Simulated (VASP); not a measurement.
These are LDA (Ceperley-Alder, Perdew-Zunger), VASP's LDA PAW potentials (set 64) (plane waves; VASP) values and carry that method's errors.

VASP ran on this input.

### POSCAR
```
CdSe
1.0
  1.8263919446  -3.1633619971   0.0000000000
  1.8263919446   3.1633619971   0.0000000000
  0.0000000000   0.0000000000   7.0244392976
Cd Se
2 2
Direct
  0.6666670000   0.3333330000   0.5213320700
  0.3333330000   0.6666670000   0.0213320700
  0.6666670000   0.3333330000   0.8546679300
  0.3333330000   0.6666670000   0.3546679300
```

INCAR:
```
! general
SYSTEM   =  CdSe
PREC     =  Accurate
ENCUT    =  500
LREAL    =  .FALSE.   ! projection in real space or not
LASPH    =  .TRUE.   ! aspherical one-centre terms

! electronic loop
EDIFF    =  1E-6   ! SCF stop (eV)
NELM     =  100   ! most electronic steps
ALGO     =  Normal
LMAXMIX  =  4   ! l cut-off of mixed one-centre charges

! smearing
ISMEAR   =  0   ! Gaussian
SIGMA    =  0.05   ! width (eV)

! ions
IBRION   =  2   ! conjugate gradients
NSW      =  40   ! most ionic steps
ISIF     =  3
EDIFFG   =  -0.02   ! ionic stop
PSTRESS  =  300

! output
LWAVE    =  .FALSE.
LCHARG   =  .FALSE.
```

### KPOINTS
```
Automatic mesh
0
Gamma
7 7 3
0 0 0
```

POTCAR, in this order: Cd Se (LDA.64 set). Program: vasp_std.

Output

File OUTCAR:
```
 ion  position               nearest neighbor table
   1  0.667  0.333  0.521-   3 2.34   4 2.41   4 2.41   4 2.41
   2  0.333  0.667  0.021-   4 2.34   3 2.41   3 2.41   3 2.41
   3  0.667  0.333  0.855-   1 2.34   2 2.41   2 2.41   2 2.41
   4  0.333  0.667  0.355-   2 2.34   1 2.41   1 2.41   1 2.41
  LATTYP: Found a hexagonal cell.
 ALAT       =     3.6527478232
 C/A-ratio  =     1.9230561861
 Subroutine PRICEL returns:
 Original cell was already a primitive cell.
 Subroutine GETGRP returns: Found 12 space group operations
The static configuration has the point symmetry C_3v.
 The point group associated with its full space group is C_6v.
The dynamic configuration has the point symmetry C_3v.
 Subroutine INISYM returns: Found 12 space group operations
 Subroutine IBZKPT returns following result:
 Found     16 irreducible k-points:

 Following reciprocal coordinates:
            Coordinates               Weight
  0.000000  0.000000  0.000000      1.000000
  0.142857 -0.000000  0.000000      6.000000
  0.285714  0.000000  0.000000      6.000000
  0.428571 -0.000000  0.000000      6.000000
  0.142857  0.142857  0.000000      6.000000
  0.285714  0.142857  0.000000     12.000000
  0.428571  0.142857  0.000000      6.000000
  0.285714  0.285714  0.000000      6.000000
  0.000000  0.000000  0.333333      2.000000
  0.142857 -0.000000  0.333333     12.000000
  0.285714  0.000000  0.333333     12.000000
  0.428571 -0.000000  0.333333     12.000000
  0.142857  0.142857  0.333333     12.000000
  0.285714  0.142857  0.333333     24.000000
  0.428571  0.142857  0.333333     12.000000
  0.285714  0.285714  0.333333     12.000000
   k-points           NKPTS =     16   k-points in BZ     NKDIM =     16   number of bands    NBANDS=     22
   number of dos      NEDOS =    301   number of ions     NIONS =      4
   total plane-waves  NPLWV =  42336
   dimension x,y,z NGX =    28 NGY =   28 NGZ =   54
   dimension x,y,z NGXF=    56 NGYF=   56 NGZF=  108
   ions per type =               2   2
   PREC   = accura    normal or accurate (medium, high low for compatibility)
   ISTART =      0    job   : 0-new  1-cont  2-samecut
   ICHARG =      2    charge: 1-file 2-atom 10-const
   ISPIN  =      1    spin polarized calculation?
   LNONCOLLINEAR =      F non collinear calculations
   LSORBIT =      F    spin-orbit coupling
   INIWAV =      1    electr: 0-lowe 1-rand  2-diag
   ENCUT  =  500.0 eV  36.75 Ry    6.06 a.u.   6.66  6.66 12.81*2*pi/ulx,y,z
   NELM   =    100;   NELMIN=  2; NELMDL= -5     # of ELM steps
   EDIFF  = 0.1E-05   stopping-criterion for ELM
   LREAL  =      F    real-space projection
   NLSPLINE    = F    spline interpolate recip. space projectors
   LMAXMIX     =    4 max onsite mixed and CHGCAR
   VOSKOWN=      0    Vosko Wilk Nusair interpolation
   EDIFFG = -.2E-01   stopping-criterion for IOM
   NSW    =     40    number of steps for IOM
   NBLOCK =      1;   KBLOCK =     40    inner block; outer block
   IBRION =      2    ionic relax: 0-MD 1-quasi-New 2-CG
   NFREE  =      1    steps in history (QN), initial steepest desc. (CG)
   ISIF   =      3    stress and relaxation
   ISYM   =      2    0-nonsym 1-usesym 2-fastsym
   TEIN   =    0.0    initial temperature
   TEBEG  =    0.0;   TEEND  =   0.0 temperature during run
   SMASS  =  -3.00    Nose mass-parameter (am)
   PSTRESS=  300.0 pullay stress
   NELECT =      36.0000    total number of electrons
   EFERMI =   0.00;   METHOD = LEGACY
   ISMEAR =     0;   SIGMA  =   0.05  broadening in eV -4-tet -1-fermi 0-gaus
   IALGO  =     38    algorithm
   LDIAG  =      T    sub-space diagonalisation (order eigenvalues)
   IMIX   =      4    mixing-type and parameters
     AMIX     =   0.40;   BMIX     =  1.00
     AMIX_MAG =   1.60;   BMIX_MAG =  1.00
...
```

OSZICAR:
```
       N       E                     dE             d eps       ncg     rms          rms(c)
DAV:   1     0.265971431172E+03    0.26597E+03   -0.18005E+04   704   0.151E+03
DAV:   2     0.412429082648E+00   -0.26556E+03   -0.26020E+03   782   0.376E+02
DAV:   3    -0.121821956271E+02   -0.12595E+02   -0.12570E+02   860   0.845E+01
DAV:   4    -0.122679838835E+02   -0.85788E-01   -0.85771E-01   782   0.692E+00
DAV:   5    -0.122685969601E+02   -0.61308E-03   -0.61305E-03   860   0.514E-01    0.184E+01
DAV:   6    -0.114038185932E+02    0.86478E+00   -0.18342E+00   932   0.180E+01    0.127E+01
DAV:   7    -0.113492533606E+02    0.54565E-01   -0.13053E+00   776   0.739E+00    0.171E+00
DAV:   8    -0.113134537281E+02    0.35800E-01   -0.23723E-01   788   0.586E+00    0.643E-01
DAV:   9    -0.113130361056E+02    0.41762E-03   -0.23744E-02   806   0.157E+00    0.177E-01
DAV:  10    -0.113129959903E+02    0.40115E-04   -0.58294E-04   818   0.310E-01    0.595E-02
DAV:  11    -0.113129960902E+02   -0.99918E-07   -0.51282E-05   788   0.602E-02    0.172E-02
DAV:  12    -0.113129953909E+02    0.69934E-06   -0.30568E-06   794   0.136E-02
   1 F= 0.38853114E+01 E0= 0.38853536E+01  d E =0.388531E+01
```

**OUTCAR**
```
------------------------ aborting loop because EDIFF is reached ----------------------------------------
  FORCE on cell =-STRESS in cart. coord.  units (eV):
  Direction    XX          YY          ZZ          XY          YZ          ZX
  --------------------------------------------------------------------------------------
  Total       15.2544723     15.2540707     15.2740013      0.0000000      0.0000000      0.0000000
  in kB      301.1086534    301.1007254    301.4941368      0.0000000      0.0000000      0.0000000
  external PRESSURE =       1.2345052 kB  Pullay stress =     300.0000000 kB
  volume of cell :       81.17
      direct lattice vectors                 reciprocal lattice vectors
     1.826391945 -3.163361997  0.000000000     0.273763801 -0.158059685  0.000000000
     1.826391945  3.163361997  0.000000000     0.273763801  0.158059685  0.000000000
     0.000000000  0.000000000  7.024439298     0.000000000  0.000000000  0.142360117
  FREE ENERGIE OF THE ION-ELECTRON SYSTEM (eV)
  ---------------------------------------------------
  free  energy   TOTEN  =       -11.3129953909 eV

  energy  without entropy=      -11.3129110394  energy(sigma->0) =      -11.31295322
  enthalpy is  TOTEN    =         3.8853114322 eV   P V=       15.1983068231

 reached required accuracy - stopping structural energy minimisation
```
(Selected blocks of OUTCAR.)

The compound is CdSe in the wurtzite structure. It was relaxed first under an external pressure of 30 GPa.
